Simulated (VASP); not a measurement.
Here is a VASP 6.6.1 calculation.

The input INCAR:

```
  PREC = Accurate
  ENCUT = 400
  EDIFF = 1E-7
  ISMEAR = 0
  SIGMA = 0.01
  LREAL = False
  LASPH = True
  NELM = 100
  ALGO = Normal
  ISIF = 2
  LWAVE = False
  LCHARG = False
  GGA = RP
  ISYM = 0
```

File KPOINTS:

```
Automatic mesh
0
Gamma
  1 1 1
```

Contents of POSCAR:

```
SF6                                     
1.0
   13.2304057761      0.0000000000      0.0000000000
    0.0000000000     13.7304057761      0.0000000000
    0.0000000000      0.0000000000     14.2304057761
  F               S             
     6     1
Selective dynamics
Direct
     0.5986917385000012    0.5417875059999986    0.4478841147000026   F   F   F
     0.5397726956037913    0.5493555079016006    0.5962772215999959   T   T   T
     0.4009724458077618    0.4653644294094399    0.5523045440749510   T   T   T
     0.5562143322114017    0.4038482882552166    0.5240383107249550   T   T   T
     0.4437572407185412    0.6034252657934382    0.4759759713407818   T   T   T
     0.4601971368487980    0.4579149439697962    0.4037378476651529   T   T   T
     0.4998868293022410    0.5035974627247464    0.5000602748419025   T   T   T
```

Potentials or basis: VASP PAW PBE potentials, release 64 (F, S).

Command:

```bash
$ cat potpaw_PBE.64/F/POTCAR potpaw_PBE.64/S/POTCAR > POTCAR
$ mpirun -np 1 vasp_gam > vasp.out
```

Problem. What does it give for the largest force?

Solution. 0.418 eV/Å.

Problem. Estimate the gap between the frontier levels.

Solution. 6.62 eV.

Forces in eV/Å, atoms in the order of the input:
```
F    0.342  0.138 -0.198
F    0.085  0.114  0.274
F   -0.277 -0.112  0.160
F    0.127 -0.271  0.075
F   -0.163  0.257 -0.055
F   -0.121 -0.129 -0.253
S    0.007  0.003 -0.004
```

Caveat: the PAW data sets were made with another functional, which shifts forces and pressure a little. Expect the measured gap to be larger: semilocal functionals such as RPBE lack the derivative discontinuity.

Run time: the RPBE single point behind this (7 atoms in its input) needed 87 s on one MPI rank of Intel Xeon 6975P-C (Granite Rapids). The host was shared with other jobs, which can slow a run.
